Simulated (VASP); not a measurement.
Mg2TeS:

```
CELL_PARAMETERS angstrom
4.16423 0.00000 0.00000
-2.08211 3.60633 0.00000
0.00000 0.00000 6.59344
ATOMIC_POSITIONS crystal
Mg 0.33333 0.66667 0.74514
Mg 0.66667 0.33333 0.26497
Te 0.00000 0.00000 0.99056
S 0.33333 0.66667 0.36533
```

The cell was built by a generator and needn't be a form met in nature.

```yaml
Program: VASP 6.6.1
Task: relaxation of cell and atoms
Functional: PBE
Potentials_or_basis: VASP PAW PBE potentials, release 64 (Mg, Te, S)
Cutoff: 520 eV
k_mesh: 4 × 4 × 3
Occupations: gaussian, width 0.15 eV
Spin: no spin polarisation
```

At the start: pressure 2.0 GPa; volume 24.75 Å³/atom.

Question: How do energy, volume and symmetry change on relaxing?

Answer: Over 14 steps the energy falls by 111.8 meV/atom and the volume is 25.98 Å³/atom (+4.9 %); space group P3m1 (No. 156, to 0.05 Å).

The path:
```csv
step,energy change (eV),largest force (eV/Å),pressure (GPa),volume (Å³)
1,0.0000,1.8401,2.01,99.02
2,-0.2732,1.1189,-0.48,103.54
3,-0.3422,0.6972,-1.76,106.96
4,-0.3438,0.6423,-1.85,107.49
5,-0.4316,0.1926,-0.08,103.47
6,-0.4368,0.1558,0.33,102.49
7,-0.4369,0.1553,0.53,102.19
8,-0.4442,0.1637,0.13,103.23
9,-0.4441,0.1942,-0.01,103.44
10,-0.4443,0.1791,-0.05,103.34
11,-0.4443,0.1721,0.00,103.28
12,-0.4442,0.1692,0.04,103.26
13,-0.4465,0.0934,-0.04,103.56
14,-0.4472,0.0445,-0.16,103.90
```

Final structure:
```yaml
crystal:
  lattice:
    - [4.18302, 0.00000, 0.00000]
    - [-2.09151, 3.62260, 0.00000]
    - [0.00000, 0.00000, 6.85663]
  atoms:
    - { symbol: Mg, position: [0.33333, 0.66667, 0.74914] }
    - { symbol: Mg, position: [0.66667, 0.33333, 0.26798] }
    - { symbol: Te, position: [0.00000, 0.00000, 0.95119] }
    - { symbol: S, position: [0.33333, 0.66667, 0.39769] }
```

Caveat: the k mesh is coarse (spacing up to 0.44 Å⁻¹), so the values aren't converged.

The PBE cell relaxation behind this (4 atoms in its input) took 33 s (wall time) on one MPI rank of AMD EPYC 9R45 (Zen 5). Launch command: `mpirun -np 1 vasp_std > vasp.out`. The host was shared with other jobs, which can slow a run.
